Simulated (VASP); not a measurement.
These are PBE GGA with D3 dispersion (Becke-Johnson damping), VASP's PBE PAW potentials (set 64) (plane waves; VASP) values and carry that method's errors.

VASP ran on this input.

POSCAR:
```
WS2 on Bi
1
    9.4500000000     0.0000000000     0.0000000000
   -4.7250000000     8.1839400000     0.0000000000
    0.0000000000     0.0000000000    26.6044000000
Bi W S
16 9 18
Direct
  0.0000000000   0.0000000000   0.2858543200
  0.1673482565   0.3346955131   0.3434382026
  0.3374273717   0.1687141858   0.4277763797
  0.0000000000   0.0000000000   0.4824429951
  0.0006113152   0.5003056576   0.2850393777
  0.1673482565   0.8326517435   0.3434382026
  0.3333330000   0.6666670000   0.4292879471
  0.9980387656   0.4990193828   0.4863645386
  0.4996943424   0.9993886848   0.2850393777
  0.6666670000   0.3333330000   0.3431617798
  0.8312858142   0.1687141858   0.4277763797
  0.5009806172   0.0019612344   0.4863645386
  0.4996943424   0.5003056576   0.2850393777
  0.6653044869   0.8326517435   0.3434382026
  0.8312858142   0.6625726283   0.4277763797
  0.5009806172   0.4990193828   0.4863645386
  0.4444885665   0.2222442833   0.6587382383
  0.4444686466   0.5555313534   0.6587341279
  0.4444686466   0.8889382933   0.6587341279
  0.7777557167   0.2222442833   0.6587382383
  0.7777557167   0.5555114335   0.6587382383
  0.7778766124   0.8889383062   0.6602048114
  0.1110616938   0.2221233876   0.6602048114
  0.1110617067   0.5555313534   0.6587341279
  0.1110616938   0.8889383062   0.6602048114
  0.3347966327   0.3341304644   0.7184992034
  0.3316431837   0.3323856984   0.5998684918
  0.3333330000   0.6666670000   0.7180363718
  0.3333330000   0.6666670000   0.5990675294
  0.3347966327   0.0006661683   0.7184992034
  0.3316431837   0.9992574854   0.5998684918
  0.6666670000   0.3333330000   0.7179616664
  0.6666670000   0.3333330000   0.5989592368
  0.6658695356   0.6652033673   0.7184992034
  0.6676143016   0.6683568163   0.5998684918
  0.6658695356   0.0006661683   0.7184992034
  0.6676143016   0.9992574854   0.5998684918
  0.9993338317   0.3341304644   0.7184992034
  0.0007425146   0.3323856984   0.5998684918
  0.9993338317   0.6652033673   0.7184992034
  0.0007425146   0.6683568163   0.5998684918
  0.0000000000   0.0000000000   0.7198442705
  0.0000000000   0.0000000000   0.6019266833
```

### INCAR
```
PREC  =  Normal
LMAXMIX  =  6   ! l cut-off of mixed one-centre charges
ALGO  =  Normal   ! blocked Davidson
NELM  =  100   ! most electronic steps
LASPH  =  .TRUE.
SYSTEM  =  WS2 on Bi
IVDW  =  12   ! D3, Becke-Johnson
LVHAR  =  .TRUE.
LCHARG  =  .FALSE.
IDIPOL  =  3
LREAL  =  Auto   ! projection in real space or not
ENCUT  =  350   ! plane-wave cut-off (eV)
GGA  =  PE   ! PBE
NELMIN  =  4
LDIPOL  =  .TRUE.
DIPOL  =  0.5 0.5 0.5
LORBIT  =  11
SYMPREC  =  1E-4
ISMEAR  =  1   ! Methfessel-Paxton
SIGMA  =  0.1
EDIFF  =  1E-6
LWAVE  =  .FALSE.
```

File KPOINTS:
```
Automatic mesh
0
Gamma
3 3 1
0 0 0
```

POTCAR, in this order: Bi W S (PBE.64 set). Program: vasp_std. Read from the step before: WAVECAR.

The run wrote:

File OUTCAR:
```
 ion  position               nearest neighbor table
   1  0.000  0.000  0.286-   2 3.14  14 3.14   6 3.14
   2  0.167  0.335  0.343-  13 3.13   5 3.13   1 3.14   7 3.55   3 3.55  11 3.55
   3  0.337  0.169  0.428-  16 3.12  12 3.12   4 3.12  10 3.51   2 3.55   6 3.55
   4  0.000  0.000  0.482-  15 3.12   3 3.12  11 3.12  43 3.18
   5  0.001  0.500  0.285-   6 3.13   2 3.13  10 3.14
   6  0.167  0.833  0.343-   5 3.13   9 3.13   1 3.14   7 3.55   3 3.55  15 3.55
   7  0.333  0.667  0.429-  12 3.14   8 3.14  16 3.14   6 3.55   2 3.55  14 3.55
   8  0.998  0.499  0.486-  11 3.12  15 3.12   7 3.14
   9  0.500  0.999  0.285-   6 3.13  14 3.13  10 3.14
  10  0.667  0.333  0.343-   9 3.14   5 3.14  13 3.14  11 3.51  15 3.51   3 3.51
  11  0.831  0.169  0.428-   8 3.12  12 3.12   4 3.12  10 3.51  14 3.55   2 3.55
  12  0.501  0.002  0.486-  11 3.12   3 3.12   7 3.14
  13  0.500  0.500  0.285-  14 3.13   2 3.13  10 3.14
  14  0.665  0.833  0.343-  13 3.13   9 3.13   1 3.14   7 3.55  15 3.55  11 3.55
  15  0.831  0.663  0.428-  16 3.12   8 3.12   4 3.12  10 3.51  14 3.55   6 3.55
  16  0.501  0.499  0.486-   3 3.12  15 3.12   7 3.14
  17  0.444  0.222  0.659-  31 2.40  27 2.40  32 2.41  30 2.41  26 2.41  33 2.42  21 3.15  20 3.15
                            19 3.15  18 3.15  25 3.15  23 3.15
  18  0.444  0.556  0.659-  27 2.41  35 2.41  28 2.41  26 2.41  34 2.41  29 2.41  17 3.15  21 3.15
                            19 3.15  24 3.15  23 3.15  22 3.15
  19  0.444  0.889  0.659-  31 2.41  37 2.41  28 2.41  30 2.41  36 2.41  29 2.41  17 3.15  20 3.15
                            18 3.15  24 3.15  25 3.15  22 3.15
  20  0.778  0.222  0.659-  37 2.40  39 2.40  32 2.41  36 2.41  38 2.41  33 2.42  21 3.15  17 3.15
                            19 3.15  24 3.15  22 3.15  23 3.15
  21  0.778  0.556  0.659-  35 2.40  41 2.40  32 2.41  34 2.41  40 2.41  33 2.42  17 3.15  20 3.15
                            24 3.15  18 3.15  22 3.15  25 3.15
  22  0.778  0.889  0.660-  43 2.39  34 2.40  36 2.40  42 2.41  35 2.42  37 2.42  23 3.15  25 3.15
                            21 3.15  20 3.15  18 3.15  19 3.15
  23  0.111  0.222  0.660-  43 2.39  26 2.40  38 2.40  42 2.41  27 2.42  39 2.42  25 3.15  22 3.15
                            17 3.15  20 3.15  18 3.15  24 3.15
  24  0.111  0.556  0.659-  41 2.41  39 2.41  28 2.41  40 2.41  38 2.41  29 2.41  21 3.15  20 3.15
                            19 3.15  18 3.15  25 3.15  23 3.15
  25  0.111  0.889  0.660-  43 2.39  40 2.40  30 2.40  42 2.41  41 2.42  31 2.42  23 3.15  22 3.15
                            21 3.15  17 3.15  24 3.15  19 3.15
  26  0.335  0.334  0.718-  23 2.40  18 2.41  17 2.41
  27  0.332  0.332  0.600-  17 2.40  18 2.41  23 2.42
  28  0.333  0.667  0.718-  19 2.41  18 2.41  24 2.41
  29  0.333  0.667  0.599-  19 2.41  18 2.41  24 2.41
  30  0.335  0.001  0.718-  25 2.40  19 2.41  17 2.41
...
```

### OSZICAR
```
       N       E                     dE             d eps       ncg     rms          rms(c)
DAV:   1    -0.273151784570E+03   -0.27315E+03   -0.22125E-04  1220   0.278E-02    0.224E-02
DAV:   2    -0.273151831494E+03   -0.46924E-04   -0.10247E-03  1276   0.560E-02    0.373E-02
DAV:   3    -0.273151737505E+03    0.93990E-04   -0.32588E-04  1212   0.317E-02    0.518E-03
DAV:   4    -0.273151737967E+03   -0.46193E-06   -0.11125E-05   852   0.451E-03    0.308E-03
DAV:   5    -0.273151738000E+03   -0.32991E-07   -0.13189E-06   700   0.220E-03
   1 F= -.28845072E+03 E0= -.28845219E+03  d E =0.440354E-02
```

**OUTCAR**
```
------------------------ aborting loop because EDIFF is reached ----------------------------------------
 Edisp (eV)  -15.29898
  FORCE on cell =-STRESS in cart. coord.  units (eV):
  Direction    XX          YY          ZZ          XY          YZ          ZX
  --------------------------------------------------------------------------------------
  Total     -14.74481   -14.74481    -1.99870     0.00000     0.00000     0.00000
  in kB     -11.48159   -11.48159    -1.55636     0.00000     0.00000     0.00000
  external pressure =       -8.17 kB  Pullay stress =        0.00 kB
  volume of cell :     2057.54
      direct lattice vectors                 reciprocal lattice vectors
     9.450000000  0.000000000  0.000000000     0.105820106  0.061095267  0.000000000
    -4.725000000  8.183940000  0.000000000     0.000000000  0.122190534  0.000000000
     0.000000000  0.000000000 26.604400000     0.000000000  0.000000000  0.037587767
 POSITION                                       TOTAL-FORCE (eV/Angst)
 -----------------------------------------------------------------------------------
      0.00000      0.00000      7.60498         0.000000      0.000000      0.039951
      0.00000      2.73913      9.13697         0.000000      0.020242      0.005540
      2.39151      1.38075     11.38073         0.001622      0.000937      0.017233
      0.00000      0.00000     12.83511         0.000000      0.000000      0.009863
     -2.35817      4.09447      7.58330         0.009110      0.005260      0.021044
     -2.35284      6.81437      9.13697         0.017530     -0.010121      0.005540
     -0.00000      5.45596     11.42095         0.000000      0.000000      0.029179
      7.07360      4.08394     12.93944        -0.014204     -0.008200     -0.027225
     -0.00000      8.17894      7.58330         0.000000     -0.010520      0.021044
      4.72500      2.72798      9.12961         0.000000      0.000000     -0.022223
      7.05848      1.38075     11.38073        -0.001622      0.000937      0.017233
      4.72500      0.01605     12.93944         0.000000      0.016401     -0.027225
      2.35817      4.09447      7.58330        -0.009110      0.005260      0.021044
      2.35285      6.81437      9.13697        -0.017530     -0.010121      0.005540
      4.72500      5.42245     11.38073         0.000000     -0.001873      0.017233
      2.37640      4.08394     12.93944         0.014204     -0.008200     -0.027225
      3.15031      1.81883     17.52534         0.008329      0.004809      0.020626
      1.57534      4.54644     17.52523        -0.009012      0.005203      0.043236
     -0.00000      7.27502     17.52523        -0.000000     -0.010406      0.043236
      6.29969      1.81883     17.52534        -0.008329      0.004809      0.020626
      4.72500      4.54627     17.52534         0.000000     -0.009617      0.020626
      3.15070      7.27502     17.56435         0.001144      0.000660     -0.054353
      0.00000      1.81784     17.56435         0.000000     -0.001321     -0.054353
     -1.57535      4.54644     17.52523         0.009012      0.005203      0.043236
     -3.15070      7.27502     17.56435        -0.001144      0.000660     -0.054353
      1.58506      2.73450     19.11524         0.017171      0.015712     -0.007474
      1.56351      2.72022     15.95914        -0.000366      0.000636      0.003796
     -0.00000      5.45596     19.10293         0.000000      0.000000     -0.044591
     -0.00000      5.45596     15.93783         0.000000      0.000000      0.017361
      3.16068      0.00545     19.11524         0.022192      0.007015     -0.007474
     -1.58746      8.17786     15.95914         0.000368     -0.000635      0.003796
      4.72500      2.72798     19.10094        -0.000000      0.000000     -0.024655
      4.72500      2.72798     15.93495        -0.000000      0.000000      0.038693
      3.14938      5.44398     19.11524        -0.005021     -0.022726     -0.007474
      3.15097      5.46979     15.95914        -0.000734     -0.000001      0.003796
      6.28932      0.00545     19.11524        -0.022192      0.007015     -0.007474
      1.58746      8.17786     15.95914        -0.000368     -0.000635      0.003796
      7.86494      2.73450     19.11524        -0.017171      0.015712     -0.007474
     -1.56351      2.72022     15.95914         0.000366      0.000636      0.003796
      6.30062      5.44398     19.11524         0.005021     -0.022726     -0.007474
     -3.15097      5.46979     15.95914         0.000734     -0.000001      0.003796
      0.00000      0.00000     19.15102         0.000000      0.000000     -0.041285
      0.00000      0.00000     16.01390         0.000000      0.000000     -0.058530
 -----------------------------------------------------------------------------------
    total drift:                               -0.000042      0.000021     -0.038749
  FREE ENERGIE OF THE ION-ELECTRON SYSTEM (eV)
  ---------------------------------------------------
  free  energy   TOTEN  =      -288.4507207638 eV

  energy  without entropy=     -288.4551243046  energy(sigma->0) =     -288.45218861

 total charge

# of ion       s       p       d       tot
------------------------------------------
    1        1.736   1.861   0.039   3.637
    2        1.738   1.877   0.063   3.679
    3        1.740   1.882   0.066   3.688
    4        1.749   1.861   0.046   3.657
    5        1.736   1.865   0.039   3.641
    6        1.738   1.877   0.063   3.679
    7        1.741   1.863   0.064   3.668
    8        1.746   1.853   0.047   3.646
    9        1.736   1.865   0.039   3.641
   10        1.738   1.878   0.065   3.681
   11        1.740   1.882   0.066   3.688
   12        1.746   1.853   0.047   3.646
   13        1.736   1.865   0.039   3.641
   14        1.738   1.877   0.063   3.679
   15        1.740   1.882   0.066   3.688
   16        1.746   1.853   0.047   3.646
   17        0.566   0.718   4.276   5.560
   18        0.566   0.718   4.277   5.561
   19        0.566   0.718   4.277   5.561
   20        0.566   0.718   4.276   5.560
   21        0.566   0.718   4.276   5.560
   22        0.568   0.720   4.289   5.577
   23        0.568   0.720   4.289   5.577
   24        0.566   0.718   4.277   5.561
   25        0.568   0.720   4.289   5.577
   26        1.360   2.361   0.000   3.721
   27        1.362   2.359   0.000   3.721
   28        1.359   2.362   0.000   3.721
   29        1.361   2.357   0.000   3.717
   30        1.360   2.361   0.000   3.721
   31        1.362   2.359   0.000   3.721
   32        1.360   2.362   0.000   3.722
   33        1.359   2.356   0.000   3.716
   34        1.360   2.361   0.000   3.721
   35        1.362   2.359   0.000   3.721
   36        1.360   2.361   0.000   3.721
   37        1.362   2.359   0.000   3.721
   38        1.360   2.361   0.000   3.721
   39        1.362   2.359   0.000   3.721
   40        1.360   2.361   0.000   3.721
...
```
(Selected blocks of OUTCAR.)

This is a single-point run, and its electronic steps converged. The atoms were not fully relaxed beforehand: forces of up to 0.06 eV/Å remain.

The cell is a stack of two materials on one in-plane lattice, which holds the bismuth stretched in the plane.
